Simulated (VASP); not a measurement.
Calculation: LDA (Ceperley-Alder, Perdew-Zunger), VASP's LDA PAW potentials (set 64) (plane waves; VASP).

VASP ran on this input.

File KPOINTS:
```
Automatic
0
G
  7 7 7
0 0 0
```

### INCAR
```
SYSTEM  =  Li3BrO
PREC  =  Accurate; ENCUT  =  520; LREAL  =  .FALSE.
LASPH  =  .TRUE.; NBANDS  =  45
EDIFF  =  1E-7; NELM  =  100; ALGO  =  Normal
LMAXMIX  =  4
ISMEAR  =  0; SIGMA  =  0.01
LWAVE  =  .FALSE.; LCHARG  =  .FALSE.; NEDOS  =  1001
LOPTICS  =  .TRUE.; CSHIFT  =  0.1
```

File POSCAR:
```
Li3BrO
1
    3.8699744464     0.0000000000    -0.0000000000
   -0.0000000000     3.8699744464     0.0000000000
   -0.0000000000     0.0000000000     3.8699744464
Li Br O
3 1 1
Direct
  0.5000000000   0.0000000000   0.0000000000
  0.0000000000   0.5000000000   0.0000000000
  0.0000000000   0.0000000000   0.5000000000
  0.5000000000   0.5000000000   0.5000000000
  0.0000000000   0.0000000000   0.0000000000
```

POTCAR, in this order: Li_sv Br O (LDA.64 set). Program: vasp_std.

The run wrote:

**OUTCAR**
```
 ion  position               nearest neighbor table
   1  0.500  0.000  0.000-   5 1.93   5 1.93
   2  0.000  0.500  0.000-   5 1.93   5 1.93
   3  0.000  0.000  0.500-   5 1.93   5 1.93
   4  0.500  0.500  0.500-
   5  0.000  0.000  0.000-   1 1.93   2 1.93   3 1.93   3 1.93   2 1.93   1 1.93
  LATTYP: Found a simple cubic cell.
 ALAT       =     3.8699744464
 Subroutine PRICEL returns:
 Original cell was already a primitive cell.
 Subroutine GETGRP returns: Found 48 space group operations
The static configuration has the point symmetry O_h .
The dynamic configuration has the point symmetry O_h .
 Subroutine INISYM returns: Found 48 space group operations
 Subroutine IBZKPT returns following result:
 Found     20 irreducible k-points:

 Following reciprocal coordinates:
            Coordinates               Weight
  0.000000  0.000000  0.000000      1.000000
  0.142857  0.000000  0.000000      6.000000
  0.285714  0.000000  0.000000      6.000000
  0.428571  0.000000  0.000000      6.000000
  0.142857  0.142857  0.000000     12.000000
  0.285714  0.142857  0.000000     24.000000
  0.428571  0.142857  0.000000     24.000000
  0.285714  0.285714  0.000000     12.000000
  0.428571  0.285714  0.000000     24.000000
  0.428571  0.428571  0.000000     12.000000
  0.142857  0.142857  0.142857      8.000000
  0.285714  0.142857  0.142857     24.000000
  0.428571  0.142857  0.142857     24.000000
  0.285714  0.285714  0.142857     24.000000
  0.428571  0.285714  0.142857     48.000000
  0.428571  0.428571  0.142857     24.000000
  0.285714  0.285714  0.285714      8.000000
  0.428571  0.285714  0.285714     24.000000
  0.428571  0.428571  0.285714     24.000000
  0.428571  0.428571  0.428571      8.000000
   k-points           NKPTS =     20   k-points in BZ     NKDIM =     20   number of bands    NBANDS=     45
...
```

OSZICAR:
```
       N       E                     dE             d eps       ncg     rms          rms(c)
DAV:   1     0.129298375622E+03    0.12930E+03   -0.78614E+03  1800   0.503E+02
DAV:   2    -0.132469061788E+02   -0.14255E+03   -0.13422E+03  2126   0.156E+02
DAV:   3    -0.269505617314E+02   -0.13704E+02   -0.13331E+02  3275   0.344E+01
DAV:   4    -0.271243439358E+02   -0.17378E+00   -0.17359E+00  2216   0.483E+00
DAV:   5    -0.271255492267E+02   -0.12053E-02   -0.12052E-02  2263   0.304E-01    0.987E+00
DAV:   6    -0.233236966359E+02    0.38019E+01   -0.29127E+00  1961   0.895E+00    0.402E+00
DAV:   7    -0.231368048929E+02    0.18689E+00   -0.37380E-01  2312   0.181E+00    0.256E+00
DAV:   8    -0.229924957654E+02    0.14431E+00   -0.27650E-01  2174   0.174E+00    0.529E-01
DAV:   9    -0.229903378144E+02    0.21580E-02   -0.10004E-02  2211   0.349E-01    0.346E-01
DAV:  10    -0.229904697309E+02   -0.13192E-03   -0.69304E-04  2248   0.905E-02    0.618E-02
DAV:  11    -0.229904045132E+02    0.65218E-04   -0.39307E-04  2184   0.718E-02    0.370E-02
DAV:  12    -0.229903797671E+02    0.24746E-04   -0.48676E-05  2171   0.216E-02    0.773E-03
DAV:  13    -0.229903797055E+02    0.61543E-07   -0.25796E-06  2288   0.497E-03    0.350E-03
DAV:  14    -0.229903796491E+02    0.56378E-07   -0.42793E-07  2235   0.201E-03
   1 F= -.22990380E+02 E0= -.22990380E+02  d E =-.192399E-11
 imaginary and real dielectric function
```

### OUTCAR
```
------------------------ aborting loop because EDIFF is reached ----------------------------------------
  FORCE on cell =-STRESS in cart. coord.  units (eV):
  Direction    XX          YY          ZZ          XY          YZ          ZX
  --------------------------------------------------------------------------------------
  Total       -0.0583421     -0.0583421     -0.0583421     -0.0000000      0.0000000     -0.0000000
  in kB       -1.6127538     -1.6127538     -1.6127538     -0.0000000      0.0000000     -0.0000000
  external PRESSURE =      -1.6127538 kB  Pullay stress =       0.0000000 kB
  volume of cell :       57.96
      direct lattice vectors                 reciprocal lattice vectors
     3.869974446  0.000000000  0.000000000     0.258399639  0.000000000  0.000000000
     0.000000000  3.869974446  0.000000000     0.000000000  0.258399639  0.000000000
     0.000000000  0.000000000  3.869974446     0.000000000  0.000000000  0.258399639
  FREE ENERGIE OF THE ION-ELECTRON SYSTEM (eV)
  ---------------------------------------------------
  free  energy   TOTEN  =       -22.9903796491 eV

  energy  without entropy=      -22.9903796491  energy(sigma->0) =      -22.99037965

 plasma frequency squared (from intraband transitions) (eV^2)
  --------------------------------------------------------------------------------------
       0.000      -0.000      -0.000
      -0.000       0.000       0.000
      -0.000      -0.000       0.000

 plasma frequency squared (from interband transitions, int dw w eps(2)(w)) (eV^2)
  --------------------------------------------------------------------------------------
     369.174       0.000       0.000      -0.000       0.000      -0.000
       0.000       0.000     369.174       0.000       0.000      -0.000
       0.000       0.000       0.000       0.000     369.174       0.000
```
(Selected blocks of OUTCAR.)

The structure comes from a computed database's Li3BrO entry (Pm-3m); how it stands against other phases isn't given here. It was relaxed first, which changed the volume by -6 %.
